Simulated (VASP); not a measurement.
Here is the system:

```xyz
12
Lattice="4.4953 0.0000 0.0000 0.0000 3.1786 0.0000 0.0000 0.0000 24.4537" Properties=species:S:1:pos:R:3 pbc="T T T"
Ga     0.0000     0.0000    16.2001
Ga     2.2476     1.5893    14.6108
Ga     0.0000     0.0000    13.0215
Ga     2.2476     1.5893    11.4322
Ga     0.0000     0.0000     9.8429
Ga     2.2476     1.5893     8.2536
N      1.1238     0.0000    14.6108
N      3.3714     1.5893    16.2001
N      1.1238     0.0000    11.4322
N      3.3714     1.5893    13.0215
N      1.1238     0.0000     8.2536
N      3.3714     1.5893     9.8429
```

All values below come from PBEsol GGA, VASP's PBE PAW potentials (set 64) (plane waves; VASP 6.6.1). Settings: PREC = Normal, EDIFF = 1E-5, 450 eV cut-off, 5×6×1 Γ-centred mesh, Gaussian smearing of 0.050 eV, potentials Ga_d N.

Task: The ions are relaxed. What does this cell relax into?

Result: 
```xyz
12
Lattice="4.4953 0.0000 0.0000 0.0000 3.1786 0.0000 0.0000 0.0000 24.4537" Properties=species:S:1:pos:R:3 pbc="T T T"
Ga     4.3089     0.0000    15.9972
Ga     2.2744     1.5893    14.6674
Ga     0.0376     0.0000    13.0033
Ga     2.2852     1.5893    11.4504
Ga     0.0268     0.0000     9.7863
Ga     2.0613     1.5893     8.4565
N      1.1726     0.0000    14.6281
N      3.4095     1.5893    16.2407
N      1.1589     0.0000    11.4223
N      3.4066     1.5893    13.0314
N      1.1619     0.0000     8.2130
N      3.4202     1.5893     9.8256
```

Task: How much energy does the relaxation gain?

Result: The energy (σ→0) changes by -77.9 meV/atom, in 15 ionic steps.

The cell is a thin slab with vacuum, built from GaN (zinc blende, a metastable form; wurtzite is the usual one): (110) face.
